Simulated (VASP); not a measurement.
# Adsorption of CH3OH on Si(100), buckled dimers, part 3 of 11

Does CH3OH stick to Si(100), buckled dimers, and does it stay whole? The molecule starts over a lower dimer atom site, upright.

VASP 6.6.1, plane waves and PAW; the level of theory is named at each step.

So far. Step 2 (Surface relaxation): The run ended after 21 ionic steps, 1.103 eV below its first step, once the forces on the free atoms met EDIFFG = -0.03.

## 3. Vacuum level and density of states (continued)

Level of this step: PBE with D3(BJ); plane waves and PAW (Si, H) (VASP).

Electrostatic potential energy in the cb plane at fractional x = 0.000, with atoms of Si and H within 0.2 Å of it. With pseudopotentials it is smooth inside the atoms' cores, unlike the true potential.

Values in eV, 11 rows by 16 columns, each cell a mean:
```
  3   3   3   3   3   3   3  -5 -52 -17   1   2   0 -21 -38  -1
  3   3   3   3   3   3   3 -14  -5  -1   2   0 -19 -14  -3   2
  3   3   3   3   3   3   3  -1   2   2   2  -2 -59 -43   0   3
  3   3   3   3   3   3   3 -11  -3   0   2   0 -30 -21  -1   2
  3   3   3   3   3   3   3  -7 -39 -12   2   2  -2 -15 -26   0
  3   3   3   3   3   3   3  -5 -70 -27   1   2   0 -38 -62  -2
  3   3   3   3   3   3   3 -11 -22  -7   2   0  -5 -15 -25   0
  3   3   3   3   3   3   3  -7   0   1   2  -5 -55 -18  -1   2
  3   3   3   3   3   3   3  -3   1   1   2  -6 -65 -22   0   2
  3   3   3   3   3   3   3 -13 -13  -4   2   0 -11 -11 -15   0
  3   3   3   3   3   3   3  -5 -65 -24   1   2   0 -36 -60  -2
```
Columns run along c (16.0 Å, from fractional 0.00 to 0.61 of the cell; values clipped at the 3rd and 97th percentile), rows up along b (7.7 Å). Atoms in or near the plane, at fractional coordinates: Si at (0.32, 0.00), Si at (0.32, 0.50), Si at (0.47, 0.25), Si at (0.48, 0.75), Si at (0.53, 0.01), Si at (0.53, 0.49), H at (0.28, 0.14), H at (0.28, 0.86), H at (0.28, 0.64), H at (0.28, 0.36).

ELF in the cb plane at fractional x = 0.000, with atoms of Si and H within 0.2 Å of it. It is the smooth field of the valence electrons, not physical close to the nuclei.

Ten even steps from '0' (0.00) to '9' (1.00), each cell a mean:
```
00000000000000000025776314641000002577534653
00000000000000001379999734531000124789876542
00000000000000022599999853210001245799986421
00000000000000000269999731000002453478864200
00000000000000000013443200000013652136642000
00000000000000000013444200000013652136652000
00000000000000000369999731100002453588874200
00000000000000022599999853210001245799986421
00000000000000001379999734531000124789876542
00000000000000000024776214642000002577534653
00000000000000000012453114642000012564114653
00000000000000000247999524531000125787324652
00000000000000011489999854320001246898644431
00000000000000011489999842100013445898643210
00000000000000000136787410000024532477521000
00000000000000000002332100000025630156410000
00000000000000000136787410000024532477521000
00000000000000011489999842100013445898643210
00000000000000011489999854320001246898644431
00000000000000000147899524531000125787324652
00000000000000000012453114642000012564114653
```
Columns run along c (16.0 Å, from fractional 0.00 to 0.61 of the cell), rows up along b (7.7 Å). Atoms in or near the plane, at fractional coordinates: Si at (0.32, 0.00), Si at (0.32, 0.50), Si at (0.47, 0.25), Si at (0.48, 0.75), Si at (0.53, 0.01), Si at (0.53, 0.49), H at (0.28, 0.14), H at (0.28, 0.86), H at (0.28, 0.64), H at (0.28, 0.36).

The map of layer states is cut here 0.5 eV above the Fermi level, so it leaves out the states above that.

The vacuum level lies 5.14 eV above the highest filled level at the upper face; the two faces differ by 0.08 eV, the step that the slab's dipole of 0.026 e·Å makes.

VASP counts the dipole in electrons times Å, so a positive number points the physical dipole along −c.

The program found no field-free point at its default tolerance, but its printed level agrees with the flat part of the planar average.

## 4. The free molecule

This step: PBE with D3(BJ); plane waves and PAW (H, C, O) (VASP 6.6.1).

System of this step: H4CO (CH3OH). The cell holds 6 atoms: 4 H, 1 C and 1 O. Its edges and angles: a = 14.000 Å, b = 13.500 Å, c = 15.000 Å, α = 90.0°, β = 90.0°, γ = 90.0°. Vacuum lies along a, b and c.

The adsorption energy needs the molecule on its own, relaxed in a large box with the same cutoff and functional.

File INCAR:

```
SYSTEM = H4CO
PREC = Normal
ENCUT = 400
EDIFF = 1E-05
NELM = 120
ISMEAR = 0
SIGMA = 0.01
LREAL = Auto
ALGO = Fast
GGA = PE
IVDW = 12
NBANDS = 13
LORBIT = 11
LWAVE = .FALSE.
LCHARG = .FALSE.
NCORE = 8
IBRION = 2
NSW = 40
ISIF = 2
EDIFFG = -0.03
POTIM = 0.4
MAXMIX = 40
ISYM = 0
```

File POSCAR:

```
H4CO
1.0
   14.0000000000      0.0000000000      0.0000000000
    0.0000000000     13.5000000000      0.0000000000
    0.0000000000      0.0000000000     15.0000000000
H C O
4 1 1
Direct
    0.4215573200      0.5143254300      0.5480430500
    0.5784426800      0.4932184100      0.4315214900
    0.5198410700      0.4344917900      0.5684785100
    0.5362311800      0.5655082100      0.5684785100
    0.4978085300      0.5040667500      0.5368228900
    0.5107761500      0.5023221200      0.4427485900
```

File KPOINTS:

```
Automatic mesh
0
Gamma
1 1 1
0 0 0
```

The projector-augmented-wave data sets are H, C and O (PBE family, release 64).

The run is started by

```console
$ mpirun -np 8 vasp_gam
```

What it wrote:

```text
[banner, memory and clock lines left out]
running    8 mpi-ranks, on    1 nodes
 distrk:  each k-point on    8 cores,    1 groups
 distr:  one band on    8 cores,    1 groups

 POSCAR found type information on POSCAR H C O
 POSCAR found :  3 types and       6 ions
 [... a notice as in an earlier step ...]

|                                                                             |
|               ----> ADVICE to this user running VASP <----                  |
|                                                                             |
|     You have a (more or less) 'small supercell' and for smaller cells       |
|     it is recommended to use the reciprocal-space projection scheme!        |
|     The real-space optimization is not efficient for small cells and it     |
|     is also less accurate ...                                               |
|     Therefore, set LREAL=.FALSE. in the INCAR file.                         |
|                                                                             |

 LDA part: xc-table for (Slater+PW92), standard interpolation
 POSCAR, INCAR and KPOINTS ok, starting setup
 FFT: planning ... GRIDC
 FFT: planning ... GRID_SOFT
 FFT: planning ... GRID
 WAVECAR not read
 entering main loop
       N       E                     dE             d eps       ncg     rms          rms(c)
DAV:   1     0.778671449167E+02    0.77867E+02   -0.33078E+03    42   0.434E+02
DAV:   2     0.482318296465E+01   -0.73044E+02   -0.68536E+02    36   0.123E+02
DAV:   3    -0.295323246296E+02   -0.34356E+02   -0.34186E+02    36   0.752E+01
DAV:   4    -0.335489328217E+02   -0.40166E+01   -0.40122E+01    36   0.287E+01
DAV:   5    -0.336262869580E+02   -0.77354E-01   -0.77353E-01    52   0.398E+00    0.995E+00
RMM:   6    -0.307856151362E+02    0.28407E+01   -0.53812E+00    26   0.138E+01    0.482E+00
RMM:   7    -0.303164835163E+02    0.46913E+00   -0.23901E+00    26   0.801E+00    0.251E+00
RMM:   8    -0.302049256899E+02    0.11156E+00   -0.26708E-01    26   0.350E+00    0.502E-01
RMM:   9    -0.301897847773E+02    0.15141E-01   -0.79938E-02    27   0.137E+00    0.218E-01
RMM:  10    -0.301953567777E+02   -0.55720E-02   -0.30583E-02    27   0.871E-01    0.253E-01
RMM:  11    -0.301958129616E+02   -0.45618E-03   -0.13103E-02    26   0.779E-01    0.126E-01
RMM:  12    -0.301987850633E+02   -0.29721E-02   -0.24079E-03    26   0.295E-01    0.711E-02
RMM:  13    -0.302022581277E+02   -0.34731E-02   -0.58198E-03    26   0.385E-01    0.103E-01
RMM:  14    -0.302061903190E+02   -0.39322E-02   -0.37219E-03    26   0.364E-01    0.440E-02
RMM:  15    -0.302074275700E+02   -0.12373E-02   -0.37268E-04    26   0.107E-01    0.106E-02
RMM:  16    -0.302089686343E+02   -0.15411E-02   -0.55929E-04    27   0.934E-02    0.200E-02
RMM:  17    -0.302092029061E+02   -0.23427E-03   -0.14267E-04    26   0.651E-02    0.549E-03
RMM:  18    -0.302093659185E+02   -0.16301E-03   -0.50951E-05    24   0.353E-02    0.105E-02
RMM:  19    -0.302094470463E+02   -0.81128E-04   -0.16948E-05    21   0.204E-02    0.441E-03
RMM:  20    -0.302094716307E+02   -0.24584E-04   -0.13789E-05    20   0.207E-02    0.307E-03
RMM:  21    -0.302094952308E+02   -0.23600E-04   -0.30245E-06    19   0.111E-02    0.114E-03
RMM:  22    -0.302094996594E+02   -0.44287E-05   -0.12801E-06    17   0.662E-03
   1 F= -.30261227E+02 E0= -.30261227E+02  d E =-.302612E+02
 curvature:   0.00 expect dE= 0.000E+00 dE for cont linesearch  0.000E+00
 trial: gam= 0.00000 g(F)=  0.110E-01 g(S)=  0.000E+00 ort = 0.000E+00 (trialstep = 0.100E+01)
 search vector abs. value=  0.110E-01
 bond charge predicted
       N       E                     dE             d eps       ncg     rms          rms(c)
DAV:   1    -0.302149112020E+02   -0.54160E-02   -0.43163E-01    36   0.535E+00    0.265E-01
RMM:   2    -0.302135032880E+02    0.14079E-02   -0.13591E-02    26   0.860E-01    0.909E-02
RMM:   3    -0.302151781052E+02   -0.16748E-02   -0.11235E-02    26   0.650E-01    0.219E-01
RMM:   4    -0.302137244407E+02    0.14537E-02   -0.48773E-03    26   0.424E-01    0.597E-02
RMM:   5    -0.302139136272E+02   -0.18919E-03   -0.23826E-03    26   0.290E-01    0.246E-02
RMM:   6    -0.302139948896E+02   -0.81262E-04   -0.58683E-04    29   0.133E-01    0.539E-02
RMM:   7    -0.302139541829E+02    0.40707E-04   -0.43874E-05    24   0.467E-02    0.447E-02
RMM:   8    -0.302139123397E+02    0.41843E-04   -0.78173E-05    24   0.465E-02    0.259E-02
RMM:   9    -0.302139222976E+02   -0.99579E-05   -0.14467E-04    26   0.648E-02    0.260E-03
RMM:  10    -0.302139323574E+02   -0.10060E-04   -0.25525E-05    21   0.287E-02    0.372E-03
RMM:  11    -0.302139359200E+02   -0.35626E-05   -0.33615E-06    19   0.113E-02
   2 F= -.30265596E+02 E0= -.30265596E+02  d E =-.436910E-02
[...]
3 F= -.30265784E+02 E0= -.30265784E+02  d E =-.455740E-02
[...]
4 F= -.30266184E+02 E0= -.30266184E+02  d E =-.399386E-03
[...]
5 F= -.30266222E+02 E0= -.30266222E+02  d E =-.437972E-03
[...]
6 F= -.30266459E+02 E0= -.30266459E+02  d E =-.237013E-03
[...]
7 F= -.30266497E+02 E0= -.30266497E+02  d E =-.275049E-03
[...]
8 F= -.30266591E+02 E0= -.30266591E+02  d E =-.935597E-04
 trial-energy change:   -0.000094  1 .order   -0.000084   -0.000225    0.000058
 step:   0.5594(harm=  0.5594)  dis= 0.00123  next Energy=   -30.266587 (dE=-0.895E-04)
 bond charge predicted
       N       E                     dE             d eps       ncg     rms          rms(c)
DAV:   1    -0.302149472014E+02    0.52432E-05   -0.98793E-04    36   0.264E-01    0.132E-02
RMM:   2    -0.302149506944E+02   -0.34930E-05   -0.38293E-05    24   0.452E-02
   9 F= -.30266592E+02 E0= -.30266592E+02  d E =-.948901E-04
 curvature:  -0.46 expect dE=-0.318E-04 dE for cont linesearch -0.106E-05
 trial: gam= 0.13046 g(F)=  0.686E-04 g(S)=  0.000E+00 ort = 0.348E-04 (trialstep = 0.675E+00)
 search vector abs. value=  0.867E-04
 reached required accuracy - stopping structural energy minimisation
```

The job ended after 42 s (8 MPI ranks of AMD EPYC 7R43, shared host; peak memory 1.7 GiB).

OUTCAR, selected parts (step 4):

```text
 Found      1 irreducible k-points:

   k-points           NKPTS =      1   k-points in BZ     NKDIM =      1   number of bands    NBANDS=     13

   dimension x,y,z NGX =    70 NGY =   70 NGZ =   80
   dimension x,y,z NGXF=   140 NGYF=  140 NGZF=  160

   ENCUT  =  400.0 eV  29.40 Ry    5.42 a.u.  22.83 22.02 24.46*2*pi/ulx,y,z

   NELECT =      14.0000    total number of electrons

 Edisp (eV)   -0.05164

 E-fermi :  -6.1233

 k-point     1 :       0.0000    0.0000    0.0000
  band No.  band energies     occupation
    ...
      3     -12.4030      2.00000
      4     -10.5316      2.00000
      5     -10.2611      2.00000
      6      -7.9297      2.00000
      7      -6.2242      2.00000
      8      -0.6646      0.00000
      9      -0.0925      0.00000
     10       0.2657      0.00000
     11       0.4895      0.00000
     12       0.4967      0.00000
    ...

 Edisp (eV)   -0.05164

  Total      -1.04737    -1.17119    -0.82402    -0.01643     0.00729    -0.05308
  in kB      -0.59191    -0.66189    -0.46569    -0.00929     0.00412    -0.03000
  external pressure =       -0.57 kB  Pullay stress =        0.00 kB

  energy-cutoff  :      400.00
  volume of cell :     2835.00
      direct lattice vectors                 reciprocal lattice vectors
    14.000000000  0.000000000  0.000000000     0.071428571  0.000000000  0.000000000
     0.000000000 13.500000000  0.000000000     0.000000000  0.074074074  0.000000000
     0.000000000  0.000000000 15.000000000     0.000000000  0.000000000  0.066666667

 POSITION                                       TOTAL-FORCE (eV/Angst)
 -----------------------------------------------------------------------------------
      5.89108      6.94488      8.22648         0.014736     -0.001736     -0.005862
      8.10419      6.65764      6.46068         0.001627     -0.000430     -0.011980
      7.27789      5.85835      8.53104        -0.013308      0.001753      0.015175
      7.50907      7.64141      8.53107        -0.013684      0.001610      0.014932
      6.96687      6.80518      8.05438         0.015517     -0.002207      0.004054
      7.15609      6.78064      6.63773        -0.004888      0.001011     -0.016318
 -----------------------------------------------------------------------------------
    total drift:                                0.006879     -0.004755      0.003750

  FREE ENERGIE OF THE ION-ELECTRON SYSTEM (eV)
  ---------------------------------------------------
  free  energy   TOTEN  =       -30.2665923674 eV

  energy  without entropy=      -30.2665923674  energy(sigma->0) =      -30.26659237

 total charge
# of ion       s       p       d       tot
------------------------------------------
    1        0.652   0.042   0.000   0.694
    2        0.633   0.114   0.000   0.748
    3        0.651   0.040   0.000   0.692
    4        0.651   0.040   0.000   0.692
    5        0.832   1.730   0.000   2.561
    6        1.586   3.589   0.000   5.175
--------------------------------------------------
tot          5.005   5.555   0.000  10.561

[... 1 part as in an earlier step ...]

[... 3 further parts left out ...]
```

Step by step:

```tsv
step	energy less that of the first step (eV)	largest force (eV/Å)
1	0.0000	0.2924
2	-0.0044	0.1328
3	-0.0046	0.1073
4	-0.0050	0.1326
5	-0.0050	0.1007
6	-0.0052	0.0688
7	-0.0053	0.0501
8	-0.0054	0.0447
9	-0.0054	0.0203
```

The atoms that moved most (Å):

```tsv
atom	dx	dy	dz	length
H2	0.006	-0.001	-0.012	0.014
H1	-0.011	0.001	0.006	0.012
H4	0.002	0.007	0.004	0.008
H3	0.000	-0.007	0.004	0.008
O6	0.005	-0.001	-0.003	0.006
```

Final coordinates:

```xyz
6
Lattice="14.0000 0.0000 0.0000 0.0000 13.5000 0.0000 0.0000 0.0000 15.0000" Properties=species:S:1:pos:R:3
H     5.8911    6.9449    8.2265
H     8.1042    6.6576    6.4607
H     7.2779    5.8584    8.5310
H     7.5091    7.6414    8.5311
C     6.9669    6.8052    8.0544
O     7.1561    6.7806    6.6377
```

Numbers from this step:

| Property | Result |
| --- | --- |
| electronic cycles | 60 |
| electrons | 14 |
| free energy (TOTEN) | -30.27 eV |
| gap between the highest filled and lowest empty level | 5.560 eV |

The run ended after 9 ionic steps, 0.005 eV below its first step, once the forces on the free atoms met EDIFFG = -0.03.

Energy at zero smearing: -30.26659 eV.

[end of part 3 of 11]

[Lines on the potential files, build, host, timing and source positions are cut from VASP's logs without a mark.]

[Logs are printed without paths, hosts, clocks, repeated set-up lines and the standing remarks that a program may print on its own settings, such as how far it seeks lower states.]

[Hosts, paths, dates, database ids (printed as entryN), source tags and the programs' standing remarks are cut or masked in the printed files.]

[Runs that stopped without an error message from VASP are left out.]

[In band tables of VASP the shares of atoms and orbitals are scaled to a sum of 1 inside the atoms' spheres.]
